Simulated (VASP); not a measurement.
These are PBE GGA, VASP's PBE PAW potentials (set 64) (plane waves; VASP 6.6.1) values and carry that method's errors.

VASP input:

INCAR:
```
SYSTEM=Cd32SeTe31
PREC=Normal; ENCUT=400; LREAL=Auto
LASPH=.True.; ISYM=0; NELECT=578.0
EDIFF=1E-5; NELM=100; NELMIN=4
ALGO=Fast; LMAXMIX=4
ISMEAR=0; SIGMA=0.05
GGA=PE
IBRION=2; NSW=60; ISIF=2
EDIFFG=-0.03
LWAVE=.False.; LCHARG=.False.
```

File POSCAR:
```
Cd32SeTe31
1.0
 13.2498873621   0.0000000000   0.0000000000
  0.0000000000  13.2498873621   0.0000000000
  0.0000000000   0.0000000000  13.2498873621
Cd Te Se
32 31 1
Cartesian
  6.6249436811   0.0000000000   0.0000000000
  9.9374155216   3.3124718405   0.0000000000
  9.9374155216   0.0000000000   3.3124718405
  0.0000000000   0.0000000000   0.0000000000
  3.3124718405   3.3124718405   0.0000000000
  6.6249436811   6.6249436811   0.0000000000
  9.9374155216   9.9374155216   0.0000000000
  3.3124718405   0.0000000000   3.3124718405
  6.6001133921   3.2684424648   3.3561434693
  9.9262723663   6.6125550364   3.3279742087
  6.6249436811   0.0000000000   6.6249436811
  9.9649752873   3.2932462540   6.6738357654
  9.9374155216   0.0000000000   9.9374155216
  0.0000000000   6.6249436811   0.0000000000
  3.3124718405   9.9374155216   0.0000000000
  0.0000000000   3.3124718405   3.3124718405
  3.3124718405   6.6249436811   3.3124718405
  6.6249436811   9.9374155216   3.3124718405
  0.0000000000   0.0000000000   6.6249436811
  3.3124718405   3.3124718405   6.6249436811
  6.6195112272   6.5967744205   6.6643753458
  9.9374155216   9.9374155216   6.6249436811
  3.3124718405   0.0000000000   9.9374155216
  6.6249436811   3.3124718405   9.9374155216
  9.9374155216   6.6249436811   9.9374155216
  0.0000000000   9.9374155216   3.3124718405
  0.0000000000   6.6249436811   6.6249436811
  3.3124718405   9.9374155216   6.6249436811
  0.0000000000   3.3124718405   9.9374155216
  3.3124718405   6.6249436811   9.9374155216
  6.6249436811   9.9374155216   9.9374155216
  0.0000000000   9.9374155216   9.9374155216
  8.2811796013   1.6562359203   1.6562359203
 11.5936514418   4.9687077608   1.6562359203
 11.5936514418   1.6562359203   4.9687077608
  1.6562359203   1.6562359203   1.6562359203
  4.9687077608   4.9687077608   1.6562359203
  8.2811796013   8.2811796013   1.6562359203
 11.5936514418  11.5936514418   1.6562359203
  4.9687077608   1.6562359203   4.9687077608
 11.5936514418   8.2811796013   4.9687077608
  8.2811796013   1.6562359203   8.2811796013
 11.5936514418   4.9687077608   8.2811796013
 11.5936514418   1.6562359203  11.5936514418
  1.6562359203   8.2811796013   1.6562359203
  4.9687077608  11.5936514418   1.6562359203
  1.6562359203   4.9687077608   4.9687077608
  4.9687077608   8.2811796013   4.9687077608
  8.2811796013  11.5936514418   4.9687077608
  1.6562359203   1.6562359203   8.2811796013
  4.9687077608   4.9687077608   8.2811796013
  8.2811796013   8.2811796013   8.2811796013
 11.5936514418  11.5936514418   8.2811796013
  4.9687077608   1.6562359203  11.5936514418
  8.2811796013   4.9687077608  11.5936514418
 11.5936514418   8.2811796013  11.5936514418
  1.6562359203  11.5936514418   4.9687077608
  1.6562359203   8.2811796013   8.2811796013
  4.9687077608  11.5936514418   8.2811796013
  1.6562359203   4.9687077608  11.5936514418
  4.9687077608   8.2811796013  11.5936514418
  8.2811796013  11.5936514418  11.5936514418
  1.6562359203  11.5936514418  11.5936514418
  8.2859495608   5.0164868546   5.0093319154
```

File KPOINTS:
```
Automatic mesh
0
G
  1 1 1
```

POTCAR, in this order: Cd Te Se (PBE.64 set). Program: vasp_gam.

What VASP printed:

**OSZICAR**
```
...
RMM:   7    -0.147820560581E+03    0.36296E+00   -0.96225E+00   692   0.307E+00    0.622E+00
RMM:   8    -0.147742150656E+03    0.78410E-01   -0.66974E-01   692   0.137E+00    0.244E+00
RMM:   9    -0.147734303015E+03    0.78476E-02   -0.11699E-01   692   0.470E-01    0.907E-01
RMM:  10    -0.147734973751E+03   -0.67074E-03   -0.14711E-02   716   0.163E-01    0.275E-01
RMM:  11    -0.147735991348E+03   -0.10176E-02   -0.29008E-03   702   0.718E-02    0.888E-02
RMM:  12    -0.147736099188E+03   -0.10784E-03   -0.58875E-04   693   0.424E-02    0.640E-02
RMM:  13    -0.147736116327E+03   -0.17139E-04   -0.13640E-04   595   0.168E-02    0.810E-02
RMM:  14    -0.147736116383E+03   -0.55938E-07   -0.25181E-05   441   0.836E-03
   1 F= -.14773612E+03 E0= -.14773612E+03  d E =-.147736E+03
       N       E                     dE             d eps       ncg     rms          rms(c)
DAV:   1    -0.147790566949E+03   -0.54451E-01   -0.35941E+01   728   0.768E+00    0.778E-01
RMM:   2    -0.147805803481E+03   -0.15237E-01   -0.19254E-01   692   0.661E-01    0.213E-01
RMM:   3    -0.147808014183E+03   -0.22107E-02   -0.26037E-02   693   0.240E-01    0.162E-01
RMM:   4    -0.147807935418E+03    0.78765E-04   -0.35343E-03   693   0.896E-02    0.120E-01
RMM:   5    -0.147807868151E+03    0.67267E-04   -0.13056E-03   676   0.501E-02    0.360E-02
RMM:   6    -0.147807869231E+03   -0.10806E-05   -0.19924E-04   618   0.181E-02    0.206E-02
RMM:   7    -0.147807875397E+03   -0.61652E-05   -0.49967E-05   503   0.903E-03
   2 F= -.14780788E+03 E0= -.14780788E+03  d E =-.717590E-01
       N       E                     dE             d eps       ncg     rms          rms(c)
DAV:   1    -0.147797819293E+03    0.10050E-01   -0.19932E+02   708   0.183E+01    0.187E+00
RMM:   2    -0.147893563425E+03   -0.95744E-01   -0.11708E+00   692   0.171E+00    0.555E-01
RMM:   3    -0.147905467559E+03   -0.11904E-01   -0.14069E-01   693   0.558E-01    0.393E-01
RMM:   4    -0.147905280085E+03    0.18747E-03   -0.18976E-02   694   0.209E-01    0.322E-01
RMM:   5    -0.147904611964E+03    0.66812E-03   -0.72046E-03   693   0.117E-01    0.964E-02
RMM:   6    -0.147904668712E+03   -0.56747E-04   -0.96948E-04   680   0.401E-02    0.567E-02
RMM:   7    -0.147904668637E+03    0.74295E-07   -0.30471E-04   610   0.213E-02    0.288E-02
RMM:   8    -0.147904676346E+03   -0.77085E-05   -0.51477E-05   514   0.100E-02
   3 F= -.14790468E+03 E0= -.14790468E+03  d E =-.168560E+00
       N       E                     dE             d eps       ncg     rms          rms(c)
DAV:   1    -0.147897443615E+03    0.72250E-02   -0.38505E+01   728   0.770E+00    0.780E-01
RMM:   2    -0.147913889337E+03   -0.16446E-01   -0.20686E-01   692   0.667E-01    0.218E-01
RMM:   3    -0.147916224573E+03   -0.23352E-02   -0.27619E-02   693   0.240E-01    0.167E-01
RMM:   4    -0.147916118130E+03    0.10644E-03   -0.36888E-03   692   0.892E-02    0.120E-01
RMM:   5    -0.147916065784E+03    0.52346E-04   -0.14027E-03   677   0.506E-02    0.415E-02
RMM:   6    -0.147916061850E+03    0.39341E-05   -0.20196E-04   609   0.182E-02    0.213E-02
RMM:   7    -0.147916068062E+03   -0.62115E-05   -0.52063E-05   506   0.932E-03
   4 F= -.14791607E+03 E0= -.14791607E+03  d E =-.179952E+00
       N       E                     dE             d eps       ncg     rms          rms(c)
DAV:   1    -0.147930700772E+03   -0.14639E-01   -0.12905E+01   712   0.489E+00    0.730E-01
RMM:   2    -0.147940216866E+03   -0.95161E-02   -0.11186E-01   692   0.505E-01    0.185E-01
RMM:   3    -0.147941467875E+03   -0.12510E-02   -0.14291E-02   692   0.189E-01    0.160E-01
RMM:   4    -0.147941484553E+03   -0.16678E-04   -0.21221E-03   693   0.724E-02    0.101E-01
RMM:   5    -0.147941503430E+03   -0.18877E-04   -0.63104E-04   687   0.371E-02    0.232E-02
RMM:   6    -0.147941508145E+03   -0.47155E-05   -0.12190E-04   586   0.149E-02    0.148E-02
RMM:   7    -0.147941510662E+03   -0.25164E-05   -0.27633E-05   459   0.736E-03
   5 F= -.14794151E+03 E0= -.14794151E+03  d E =-.254426E-01
       N       E                     dE             d eps       ncg     rms          rms(c)
DAV:   1    -0.147941935508E+03   -0.42736E-03   -0.14586E+01   728   0.528E+00    0.781E-01
RMM:   2    -0.147952732811E+03   -0.10797E-01   -0.12687E-01   692   0.548E-01    0.201E-01
RMM:   3    -0.147954154699E+03   -0.14219E-02   -0.16222E-02   692   0.205E-01    0.173E-01
RMM:   4    -0.147954173939E+03   -0.19240E-04   -0.24143E-03   693   0.784E-02    0.109E-01
RMM:   5    -0.147954198360E+03   -0.24421E-04   -0.71696E-04   692   0.401E-02    0.251E-02
RMM:   6    -0.147954202852E+03   -0.44915E-05   -0.13998E-04   597   0.163E-02    0.162E-02
RMM:   7    -0.147954205889E+03   -0.30368E-05   -0.32532E-05   472   0.811E-03
   6 F= -.14795421E+03 E0= -.14795421E+03  d E =-.381378E-01
       N       E                     dE             d eps       ncg     rms          rms(c)
DAV:   1    -0.147953806293E+03    0.39656E-03   -0.14459E+00   736   0.171E+00    0.247E-01
RMM:   2    -0.147954876137E+03   -0.10698E-02   -0.12567E-02   692   0.174E-01    0.636E-02
RMM:   3    -0.147955018190E+03   -0.14205E-03   -0.16197E-03   692   0.657E-02    0.558E-02
RMM:   4    -0.147955020118E+03   -0.19277E-05   -0.24336E-04   650   0.251E-02    0.340E-02
RMM:   5    -0.147955022777E+03   -0.26592E-05   -0.69880E-05   555   0.127E-02
   7 F= -.14795502E+03 E0= -.14795502E+03  d E =-.389547E-01
       N       E                     dE             d eps       ncg     rms          rms(c)
DAV:   1    -0.147957590509E+03   -0.25704E-02   -0.65489E+00   712   0.411E+00    0.480E-01
RMM:   2    -0.147961608769E+03   -0.40183E-02   -0.47321E-02   692   0.385E-01    0.118E-01
RMM:   3    -0.147962186521E+03   -0.57775E-03   -0.64125E-03   692   0.145E-01    0.101E-01
RMM:   4    -0.147962194624E+03   -0.81029E-05   -0.94379E-04   695   0.546E-02    0.653E-02
RMM:   5    -0.147962202476E+03   -0.78525E-05   -0.27808E-04   693   0.280E-02    0.149E-02
RMM:   6    -0.147962204290E+03   -0.18134E-05   -0.53471E-05   519   0.108E-02
   8 F= -.14796220E+03 E0= -.14796220E+03  d E =-.718151E-02
       N       E                     dE             d eps       ncg     rms          rms(c)
DAV:   1    -0.147962477330E+03   -0.27485E-03   -0.15063E+00   712   0.197E+00    0.227E-01
RMM:   2    -0.147963410238E+03   -0.93291E-03   -0.10912E-02   692   0.185E-01    0.563E-02
RMM:   3    -0.147963543431E+03   -0.13319E-03   -0.14720E-03   692   0.697E-02    0.502E-02
RMM:   4    -0.147963544926E+03   -0.14944E-05   -0.21705E-04   695   0.261E-02    0.320E-02
RMM:   5    -0.147963547125E+03   -0.21996E-05   -0.64460E-05   564   0.135E-02
   9 F= -.14796355E+03 E0= -.14796355E+03  d E =-.852435E-02
       N       E                     dE             d eps       ncg     rms          rms(c)
DAV:   1    -0.147963566198E+03   -0.21272E-04   -0.16860E-01   744   0.661E-01    0.737E-02
RMM:   2    -0.147963673399E+03   -0.10720E-03   -0.12532E-03   692   0.625E-02    0.198E-02
RMM:   3    -0.147963689424E+03   -0.16025E-04   -0.17250E-04   691   0.238E-02    0.188E-02
RMM:   4    -0.147963689783E+03   -0.35943E-06   -0.26078E-05   430   0.898E-03
  10 F= -.14796369E+03 E0= -.14796369E+03  d E =-.866701E-02
       N       E                     dE             d eps       ncg     rms          rms(c)
DAV:   1    -0.147963888151E+03   -0.19873E-03   -0.30358E+00   712   0.277E+00    0.260E-01
RMM:   2    -0.147965320237E+03   -0.14321E-02   -0.16993E-02   692   0.240E-01    0.653E-02
RMM:   3    -0.147965537492E+03   -0.21726E-03   -0.23942E-03   692   0.904E-02    0.535E-02
RMM:   4    -0.147965534745E+03    0.27474E-05   -0.33260E-04   692   0.334E-02    0.344E-02
RMM:   5    -0.147965535913E+03   -0.11685E-05   -0.98063E-05   691   0.171E-02
  11 F= -.14796554E+03 E0= -.14796554E+03  d E =-.184613E-02
```

OUTCAR:
```
------------------------ aborting loop because EDIFF is reached ----------------------------------------
  FORCE on cell =-STRESS in cart. coord.  units (eV):
  Direction    XX          YY          ZZ          XY          YZ          ZX
  --------------------------------------------------------------------------------------
  Total       17.4516547     17.4649758     17.3558516      0.0609005     -0.0452751      0.0211938
  in kB       12.0201707     12.0293458     11.9541844      0.0419464     -0.0311841      0.0145976
  external PRESSURE =      12.0012336 kB  Pullay stress =       0.0000000 kB
  volume of cell :     2326.14
      direct lattice vectors                 reciprocal lattice vectors
    13.249887362  0.000000000  0.000000000     0.075472340  0.000000000  0.000000000
     0.000000000 13.249887362  0.000000000     0.000000000  0.075472340  0.000000000
     0.000000000  0.000000000 13.249887362     0.000000000  0.000000000  0.075472340
  FREE ENERGIE OF THE ION-ELECTRON SYSTEM (eV)
  ---------------------------------------------------
  free  energy   TOTEN  =      -147.9655359132 eV

  energy  without entropy=     -147.9655359132  energy(sigma->0) =     -147.96553591

 reached required accuracy - stopping structural energy minimisation
```
(Selected blocks of OUTCAR.)

File CONTCAR:
```
Cd32SeTe31
   1.00000000000000
    13.2498873621000008    0.0000000000000000    0.0000000000000000
     0.0000000000000000   13.2498873621000008    0.0000000000000000
     0.0000000000000000    0.0000000000000000   13.2498873621000008
  Cd              Te              Se
    32    31     1
Direct
     0.5006711389025271    0.0008689639234642    0.0010513818527206
     0.7500847080174791    0.2498969341080887    0.0008656506041585
     0.7500857659441704    0.0007164160192424    0.2498236705083861
     0.9999193015288795    0.0000351123379986    0.0000706863420984
     0.2509542189023768    0.2505879244747488    0.0009839916136234
     0.4997658364550406    0.4999508946067625    0.0009979879116118
     0.7495549911749604    0.7492133516399340    0.0008531931438829
     0.2505410822657611    0.0004715177456103    0.2502196977568457
     0.5061426834249538    0.2560211142670519    0.2574450043782633
     0.7429562493568369    0.4930581197109841    0.2570761326861102
     0.5000263566439914    0.0000313271315266    0.5003977205226169
     0.7443825578858168    0.2559954353546273    0.4952405930243793
     0.7496459997281695    0.0005097982103576    0.7494746760250552
     0.9990601816835196    0.4994234925246150    0.0010489783712559
     0.2500888609673192    0.7498542980526315    0.0000820503595390
     0.9993015918854599    0.2499012246893558    0.2498482669662930
     0.2507440727688041    0.5001345202444891    0.2499075854065385
     0.4997867571845859    0.7492433080486859    0.2500110875851097
     0.9990994828761547    0.0006771296384935    0.4993275936214324
     0.2502213010939912    0.2499597691673032    0.5004154788465665
     0.5062422390237808    0.4935059810272026    0.4945329809326761
     0.7502396598142731    0.7493954376593915    0.5000751609915436
     0.2501621940691423    0.0000331215068748    0.7499333249737907
     0.4998029960991029    0.2496743770814403    0.7497736188684926
     0.7499735886857730    0.5005556907406787    0.7497347566819548
     0.9992592104460057    0.7492493444234671    0.2504111866134922
     0.9996147561003843    0.5003571507614067    0.4999358926689494
     0.2507248950575411    0.7492391820012763    0.4993867165633114
     0.9994674201856287    0.2503874148512694    0.7496996194347157
     0.2505330606413625    0.4997441992431192    0.7495106650301125
     0.5004176152553503    0.7493243953266661    0.7495034812320188
     0.9999197422258789    0.7499012202986525    0.7498908398336673
     0.6241523198806403    0.1272523195343691    0.1273603786292525
     0.8727128617539712    0.3758000225944500    0.1272971696689436
     0.8729895683885682    0.1270005468427141    0.3757284522609945
     0.1249922155889027    0.1251552154775223    0.1250532097450085
     0.3773810398660734    0.3740247367762898    0.1274143110313943
     0.6256429776738285    0.6227489447866366    0.1271089165306932
     0.8749109838890954    0.8749479976343038    0.1251264210688745
     0.3766264405694916    0.1264599987183063    0.3748177020638689
     0.8729809046261359    0.6228360373514950    0.3742918812778406
     0.6255065378250180    0.1265422178111882    0.6234767219616614
     0.8736171913924539    0.3747961880448881    0.6236702393587772
     0.8748399427029139    0.1250807091829392    0.8751108649591401
     0.1250215955778218    0.6248557850832579    0.1251424964435306
     0.3751788484225080    0.8749062259352229    0.1251022434795261
     0.1249759656961455    0.3750454124142575    0.3748256212885241
     0.3770266339679595    0.6228643293371292    0.3758474457382380
     0.6250952883820791    0.8748671722762286    0.3749220427668073
     0.1248802729387981    0.1249246325833654    0.6250425062163777
     0.3766944551531623    0.3755858897888933    0.6235061589399729
     0.6243771800185582    0.6233219525415344    0.6232838226931257
     0.8749229677090016    0.8749764781330399    0.6249442652743564
     0.3749853709485999    0.1249752955707064    0.8752198043101257
     0.6250452784303213    0.3749892222391324    0.8751735592742602
     0.8750241820492110    0.6250023019588979    0.8751871288370577
     0.1249538628527287    0.8748603290903855    0.3750860873845580
     0.1250740882616824    0.6249886917002537    0.6249355075274079
     0.3749921250589954    0.8748263618265528    0.6250101640679225
     0.1250707439849444    0.3750216921454249    0.8753381772687373
     0.3751571336633695    0.6248391872983364    0.8751058488841854
     0.6249685047732274    0.8749401121585417    0.8752185654157834
     0.1250160411095946    0.8749716922701151    0.8749918786439763
     0.6251109605491721    0.3744451340762024    0.3763287356378574
```

The cell is charged, with a uniform compensating background. The supercell is sampled at Γ alone, which is coarse: total energies, pressure and levels can be off, energies of defects by several tenths of an eV.

The cell is a supercell with a defect, built from CdTe (zinc blende): Se_Te, charge -2. Se has as many valence electrons as the Te it replaces, so the two extra electrons sit at the bottom of the host's conduction band, not in a level bound to the defect: this is no true charge state of Se_Te. The run is not spin-polarised, so no state with unpaired spins was tried.
